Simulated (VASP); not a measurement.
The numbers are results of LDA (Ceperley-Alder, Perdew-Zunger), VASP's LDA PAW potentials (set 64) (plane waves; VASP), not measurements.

A VASP calculation is set up with these files.

**INCAR**
```
! general
SYSTEM          =Ta
PREC            =Accurate
ENCUT           =400
LREAL           =F   ! projection in real space or not
LASPH           =T   ! aspherical one-centre terms

! electronic loop
EDIFF           =1E-7
NELM            =100
ALGO            =Normal
LMAXMIX         =6

! smearing
ISMEAR          =1   ! Methfessel-Paxton
SIGMA           =0.1

! ions
IBRION          =6   ! finite differences
NSW             =1   ! most ionic steps
ISIF            =2
POTIM           =0.015
NFREE           =2

! output
LWAVE           =F
LCHARG          =F

! other
LPHON_DISPERSION=T
```

QPOINTS:
```
k-points along high-symmetry lines
13
Line-mode
Cartesian
  0.000000   0.000000   0.000000 ! GAMMA
  0.000000   0.300862   0.000000 ! H

  0.000000   0.300862   0.000000 ! H
  0.150431   0.150431   0.000000 ! N

  0.150431   0.150431   0.000000 ! N
  0.000000   0.000000   0.000000 ! GAMMA

  0.000000   0.000000   0.000000 ! GAMMA
  0.150431   0.150431   0.150431 ! P

  0.150431   0.150431   0.150431 ! P
  0.000000   0.300862   0.000000 ! H

  0.150431   0.150431   0.150431 ! P
  0.150431   0.150431   0.000000 ! N
```

### POSCAR
```
Ta
1
   -6.6475736592     6.6475736592     6.6475736592
    6.6475736592    -6.6475736592     6.6475736592
    6.6475736592     6.6475736592    -6.6475736592
Ta
64
Direct
  0.0000000000   0.0000000000   0.0000000000
  0.0000000000   0.0000000000   0.2500000000
  0.0000000000   0.0000000000   0.5000000000
  0.0000000000   0.0000000000   0.7500000000
  0.0000000000   0.2500000000   0.0000000000
  0.0000000000   0.2500000000   0.2500000000
  0.0000000000   0.2500000000   0.5000000000
  0.0000000000   0.2500000000   0.7500000000
  0.0000000000   0.5000000000   0.0000000000
  0.0000000000   0.5000000000   0.2500000000
  0.0000000000   0.5000000000   0.5000000000
  0.0000000000   0.5000000000   0.7500000000
  0.0000000000   0.7500000000   0.0000000000
  0.0000000000   0.7500000000   0.2500000000
  0.0000000000   0.7500000000   0.5000000000
  0.0000000000   0.7500000000   0.7500000000
  0.2500000000   0.0000000000   0.0000000000
  0.2500000000   0.0000000000   0.2500000000
  0.2500000000   0.0000000000   0.5000000000
  0.2500000000   0.0000000000   0.7500000000
  0.2500000000   0.2500000000   0.0000000000
  0.2500000000   0.2500000000   0.2500000000
  0.2500000000   0.2500000000   0.5000000000
  0.2500000000   0.2500000000   0.7500000000
  0.2500000000   0.5000000000   0.0000000000
  0.2500000000   0.5000000000   0.2500000000
  0.2500000000   0.5000000000   0.5000000000
  0.2500000000   0.5000000000   0.7500000000
  0.2500000000   0.7500000000   0.0000000000
  0.2500000000   0.7500000000   0.2500000000
  0.2500000000   0.7500000000   0.5000000000
  0.2500000000   0.7500000000   0.7500000000
  0.5000000000   0.0000000000   0.0000000000
  0.5000000000   0.0000000000   0.2500000000
  0.5000000000   0.0000000000   0.5000000000
  0.5000000000   0.0000000000   0.7500000000
  0.5000000000   0.2500000000   0.0000000000
  0.5000000000   0.2500000000   0.2500000000
  0.5000000000   0.2500000000   0.5000000000
  0.5000000000   0.2500000000   0.7500000000
  0.5000000000   0.5000000000   0.0000000000
  0.5000000000   0.5000000000   0.2500000000
  0.5000000000   0.5000000000   0.5000000000
  0.5000000000   0.5000000000   0.7500000000
  0.5000000000   0.7500000000   0.0000000000
  0.5000000000   0.7500000000   0.2500000000
  0.5000000000   0.7500000000   0.5000000000
  0.5000000000   0.7500000000   0.7500000000
  0.7500000000   0.0000000000   0.0000000000
  0.7500000000   0.0000000000   0.2500000000
  0.7500000000   0.0000000000   0.5000000000
  0.7500000000   0.0000000000   0.7500000000
  0.7500000000   0.2500000000   0.0000000000
  0.7500000000   0.2500000000   0.2500000000
  0.7500000000   0.2500000000   0.5000000000
  0.7500000000   0.2500000000   0.7500000000
  0.7500000000   0.5000000000   0.0000000000
  0.7500000000   0.5000000000   0.2500000000
  0.7500000000   0.5000000000   0.5000000000
  0.7500000000   0.5000000000   0.7500000000
  0.7500000000   0.7500000000   0.0000000000
  0.7500000000   0.7500000000   0.2500000000
  0.7500000000   0.7500000000   0.5000000000
  0.7500000000   0.7500000000   0.7500000000
```

File KPOINTS:
```
Automatic mesh
0
Gamma
3 3 3
0 0 0
```

POTCAR, in this order: Ta_pv (LDA.64 set). Program: vasp_std.

The resulting files:

### OUTCAR
```
 ion  position               nearest neighbor table
   1  0.000  0.000  0.000-   2 2.88   4 2.88   5 2.88  13 2.88  17 2.88  22 2.88  49 2.88  64 2.88
                            21 3.32  16 3.32   6 3.32  52 3.32  61 3.32  18 3.32
   2  0.000  0.000  0.250-   1 2.88   3 2.88   6 2.88  14 2.88  18 2.88  23 2.88  50 2.88  61 2.88
                            22 3.32   7 3.32  49 3.32  13 3.32  19 3.32  62 3.32
   3  0.000  0.000  0.500-   2 2.88   4 2.88   7 2.88  15 2.88  19 2.88  24 2.88  51 2.88  62 2.88
                            23 3.32   8 3.32  50 3.32  14 3.32  20 3.32  63 3.32
   4  0.000  0.000  0.750-   1 2.88   3 2.88   8 2.88  16 2.88  20 2.88  21 2.88  52 2.88  63 2.88
                             5 3.32  24 3.32  51 3.32  17 3.32  15 3.32  64 3.32
   5  0.000  0.250  0.000-   1 2.88   6 2.88   8 2.88   9 2.88  21 2.88  26 2.88  52 2.88  53 2.88
                            25 3.32  10 3.32  49 3.32   4 3.32  22 3.32  56 3.32
   6  0.000  0.250  0.250-   2 2.88   5 2.88   7 2.88  10 2.88  22 2.88  27 2.88  49 2.88  54 2.88
                            26 3.32  11 3.32   1 3.32  50 3.32  53 3.32  23 3.32
   7  0.000  0.250  0.500-   3 2.88   6 2.88   8 2.88  11 2.88  23 2.88  28 2.88  50 2.88  55 2.88
                            27 3.32  12 3.32   2 3.32  51 3.32  54 3.32  24 3.32
   8  0.000  0.250  0.750-   4 2.88   5 2.88   7 2.88  12 2.88  24 2.88  25 2.88  51 2.88  56 2.88
                             3 3.32  28 3.32  21 3.32  52 3.32  55 3.32   9 3.32
   9  0.000  0.500  0.000-   5 2.88  10 2.88  12 2.88  13 2.88  25 2.88  30 2.88  56 2.88  57 2.88
                            29 3.32  14 3.32  53 3.32   8 3.32  26 3.32  60 3.32
  10  0.000  0.500  0.250-   6 2.88   9 2.88  11 2.88  14 2.88  26 2.88  31 2.88  53 2.88  58 2.88
                            30 3.32  15 3.32   5 3.32  54 3.32  57 3.32  27 3.32
  11  0.000  0.500  0.500-   7 2.88  10 2.88  12 2.88  15 2.88  27 2.88  32 2.88  54 2.88  59 2.88
                            31 3.32  16 3.32   6 3.32  55 3.32  58 3.32  28 3.32
  12  0.000  0.500  0.750-   8 2.88   9 2.88  11 2.88  16 2.88  28 2.88  29 2.88  55 2.88  60 2.88
                             7 3.32  32 3.32  25 3.32  56 3.32  59 3.32  13 3.32
...
```

### OSZICAR
```
       N       E                     dE             d eps       ncg     rms          rms(c)
DAV:   1     0.711226327724E+04    0.71123E+04   -0.33289E+05  3408   0.145E+03
DAV:   2    -0.378471282100E+03   -0.74907E+04   -0.72686E+04  3480   0.482E+02
DAV:   3    -0.827893588436E+03   -0.44942E+03   -0.41758E+03  4216   0.100E+02
DAV:   4    -0.849357422435E+03   -0.21464E+02   -0.20095E+02  3928   0.173E+01
DAV:   5    -0.850358683839E+03   -0.10013E+01   -0.99240E+00  4328   0.310E+00    0.104E+02
DAV:   6    -0.825063101308E+03    0.25296E+02   -0.29973E+01  3712   0.105E+01    0.494E+01
DAV:   7    -0.818145470690E+03    0.69176E+01   -0.22609E+01  3864   0.846E+00    0.271E+00
DAV:   8    -0.818033024324E+03    0.11245E+00   -0.51484E-01  4008   0.139E+00    0.556E-01
DAV:   9    -0.818033061327E+03   -0.37003E-04   -0.14753E-02  4144   0.173E-01    0.212E-01
DAV:  10    -0.818033005367E+03    0.55961E-04   -0.74508E-04  4120   0.506E-02    0.357E-02
DAV:  11    -0.818033009500E+03   -0.41331E-05   -0.19930E-05  4200   0.699E-03    0.308E-03
DAV:  12    -0.818033009462E+03    0.37893E-07   -0.93554E-07  3368   0.143E-03
   1 F= -.81803301E+03 E0= -.81802573E+03  d E =-.218513E-01
 Found     1 degrees of freedom:
       N       E                     dE             d eps       ncg     rms          rms(c)
DAV:   1    -0.818027154062E+03    0.58554E-02   -0.95529E-01  5296   0.189E+00    0.159E-01
DAV:   2    -0.818032246554E+03   -0.50925E-02   -0.56754E-02  5360   0.460E-01    0.891E-02
DAV:   3    -0.818032192656E+03    0.53897E-04   -0.22855E-03  6312   0.126E-01    0.694E-02
DAV:   4    -0.818032127094E+03    0.65562E-04   -0.30483E-04  5800   0.487E-02    0.349E-02
DAV:   5    -0.818032123103E+03    0.39909E-05   -0.10165E-04  6072   0.241E-02    0.180E-02
DAV:   6    -0.818032120030E+03    0.30734E-05   -0.26352E-05  6000   0.146E-02    0.887E-03
DAV:   7    -0.818032119804E+03    0.22612E-06   -0.51756E-06  6232   0.593E-03    0.443E-03
DAV:   8    -0.818032119535E+03    0.26902E-06   -0.18183E-06  6136   0.377E-03    0.154E-03
DAV:   9    -0.818032119513E+03    0.21595E-07   -0.36212E-07  4480   0.174E-03
   2 F= -.81803212E+03 E0= -.81802480E+03  d E =-.219546E-01
       N       E                     dE             d eps       ncg     rms          rms(c)
DAV:   1    -0.818016936478E+03    0.15183E-01   -0.29747E+00  5126   0.299E+00    0.302E-01
DAV:   2    -0.818032731147E+03   -0.15795E-01   -0.17731E-01  5290   0.822E-01    0.174E-01
DAV:   3    -0.818032349349E+03    0.38180E-03   -0.80788E-03  6272   0.245E-01    0.133E-01
DAV:   4    -0.818032154722E+03    0.19463E-03   -0.11662E-03  5832   0.952E-02    0.665E-02
DAV:   5    -0.818032129544E+03    0.25177E-04   -0.34624E-04  6056   0.493E-02    0.325E-02
DAV:   6    -0.818032121353E+03    0.81910E-05   -0.78702E-05  5968   0.241E-02    0.160E-02
DAV:   7    -0.818032120243E+03    0.11104E-05   -0.17702E-05  6280   0.114E-02    0.787E-03
DAV:   8    -0.818032119734E+03    0.50920E-06   -0.53960E-06  6224   0.657E-03    0.332E-03
DAV:   9    -0.818032119547E+03    0.18625E-06   -0.15191E-06  6024   0.367E-03    0.179E-03
DAV:  10    -0.818032119511E+03    0.36671E-07   -0.39060E-07  4616   0.182E-03
   3 F= -.81803212E+03 E0= -.81802480E+03  d E =-.219545E-01
```

**OUTCAR**
```
------------------------ aborting loop because EDIFF is reached ----------------------------------------
  FORCE on cell =-STRESS in cart. coord.  units (eV):
  Direction    XX          YY          ZZ          XY          YZ          ZX
  --------------------------------------------------------------------------------------
  Total      -95.6354381    -95.6344661    -95.6344661     -0.0000000      0.0000000      0.0000000
  in kB     -130.4007135   -130.3993883   -130.3993883     -0.0000000      0.0000000      0.0000000
  external PRESSURE =    -130.3998300 kB  Pullay stress =       0.0000000 kB
  volume of cell :     1175.03
      direct lattice vectors                 reciprocal lattice vectors
    -6.647573659  6.647573659  6.647573659     0.000000000  0.075215413  0.075215413
     6.647573659 -6.647573659  6.647573659     0.075215413  0.000000000  0.075215413
     6.647573659  6.647573659 -6.647573659     0.075215413  0.075215413  0.000000000
 POSITION                                       TOTAL-FORCE (eV/Angst)
 -----------------------------------------------------------------------------------
     -0.01500      0.00000      0.00000         0.118962      0.000000      0.000000
      1.66189      1.66189     -1.66189        -0.013143     -0.007085      0.007085
      3.32379      3.32379     -3.32379         0.001997      0.003683     -0.003683
      4.98568      4.98568     -4.98568        -0.013599     -0.007832      0.007832
      1.66189     -1.66189      1.66189        -0.013143      0.007085     -0.007085
      3.32379      0.00000      0.00000        -0.007672      0.000000      0.000000
      4.98568      1.66189     -1.66189        -0.003794     -0.001245      0.001245
      6.64757      3.32379     -3.32379         0.007054      0.000012     -0.000012
      3.32379     -3.32379      3.32379         0.001997     -0.003683      0.003683
      4.98568     -1.66189      1.66189        -0.003794      0.001245     -0.001245
      6.64757      0.00000      0.00000         0.010660      0.000000      0.000000
      8.30947      1.66189     -1.66189        -0.003876      0.001228     -0.001228
      4.98568     -4.98568      4.98568        -0.013599      0.007832     -0.007832
      6.64757     -3.32379      3.32379         0.007054     -0.000012      0.000012
      8.30947     -1.66189      1.66189        -0.003876     -0.001228      0.001228
      9.97136      0.00000      0.00000        -0.008283      0.000000      0.000000
     -1.66189      1.66189      1.66189        -0.013599      0.007832      0.007832
      0.00000      3.32379      0.00000        -0.000529     -0.000001      0.000000
      1.66189      4.98568     -1.66189         0.000921     -0.001176     -0.000599
      3.32379      6.64757     -3.32379        -0.002328     -0.000000      0.002169
      0.00000      0.00000      3.32379        -0.000529      0.000000     -0.000001
      1.66189      1.66189      1.66189        -0.013143     -0.007085     -0.007085
      3.32379      3.32379      0.00000        -0.002229     -0.002062     -0.000000
      4.98568      4.98568     -1.66189         0.000946      0.000713      0.001299
      1.66189     -1.66189      4.98568         0.000921     -0.000599     -0.001176
      3.32379      0.00000      3.32379        -0.002229     -0.000000     -0.002062
      4.98568      1.66189      1.66189        -0.003794     -0.001245     -0.001245
      6.64757      3.32379      0.00000        -0.000770      0.000007      0.000000
      3.32379     -3.32379      6.64757        -0.002328      0.002169     -0.000000
      4.98568     -1.66189      4.98568         0.000946      0.001299      0.000713
      6.64757     -0.00000      3.32379        -0.000770      0.000000      0.000007
      8.30947      1.66189      1.66189        -0.003876      0.001228      0.001228
     -3.32379      3.32379      3.32379         0.001997     -0.003683     -0.003683
     -1.66189      4.98568      1.66189         0.000946      0.001299     -0.000713
      0.00000      6.64757      0.00000         0.001016     -0.000000      0.000000
      1.66189      8.30947     -1.66189         0.000921      0.001176     -0.000599
     -1.66189      1.66189      4.98568         0.000946     -0.000713      0.001299
      0.00000      3.32379      3.32379         0.007054     -0.000012     -0.000012
      1.66189      4.98568      1.66189         0.000921     -0.001176      0.000599
      3.32379      6.64757      0.00000        -0.002887      0.000000      0.000000
      0.00000      0.00000      6.64757         0.001016      0.000000     -0.000000
      1.66189      1.66189      4.98568         0.000921      0.000599     -0.001176
      3.32379      3.32379      3.32379         0.001997      0.003683      0.003683
      4.98568      4.98568      1.66189         0.000946      0.000713     -0.001299
      1.66189     -1.66189      8.30947         0.000921     -0.000599      0.001176
      3.32379     -0.00000      6.64757        -0.002887      0.000000      0.000000
      4.98568      1.66189      4.98568         0.000946     -0.001299      0.000713
      6.64757      3.32379      3.32379         0.007054      0.000012      0.000012
     -4.98568      4.98568      4.98568        -0.013143      0.007085      0.007085
     -3.32379      6.64757      3.32379        -0.002229      0.000000      0.002062
     -1.66189      8.30947      1.66189         0.000946     -0.001299     -0.000713
      0.00000      9.97136      0.00000        -0.000529      0.000001      0.000000
     -3.32379      3.32379      6.64757        -0.002229      0.002062      0.000000
     -1.66189      4.98568      4.98568        -0.003794      0.001245      0.001245
     -0.00000      6.64757      3.32379        -0.000770      0.000000     -0.000007
      1.66189      8.30947      1.66189         0.000921      0.001176      0.000599
     -1.66189      1.66189      8.30947         0.000946     -0.000713     -0.001299
     -0.00000      3.32379      6.64757        -0.000770     -0.000007      0.000000
      1.66189      4.98568      4.98568        -0.003876     -0.001228     -0.001228
      3.32379      6.64757      3.32379        -0.002328      0.000000     -0.002169
      0.00000      0.00000      9.97136        -0.000529      0.000000      0.000001
      1.66189      1.66189      8.30947         0.000921      0.000599      0.001176
      3.32379      3.32379      6.64757        -0.002328     -0.002169      0.000000
      4.98568      4.98568      4.98568        -0.013599     -0.007832     -0.007832
 -----------------------------------------------------------------------------------
    total drift:                               -0.000151     -0.000000     -0.000000
  FREE ENERGIE OF THE ION-ELECTRON SYSTEM (eV)
  ---------------------------------------------------
  free  energy   TOTEN  =      -818.0321195108 eV

  energy  without entropy=     -818.0101649738  energy(sigma->0) =     -818.02480133
```
(Selected blocks of OUTCAR.)

The cell is a supercell, built from Ta (bcc) that is held stretched beyond its LDA equilibrium volume, hence the negative pressure. It is one volume of a series of phonons against volume.
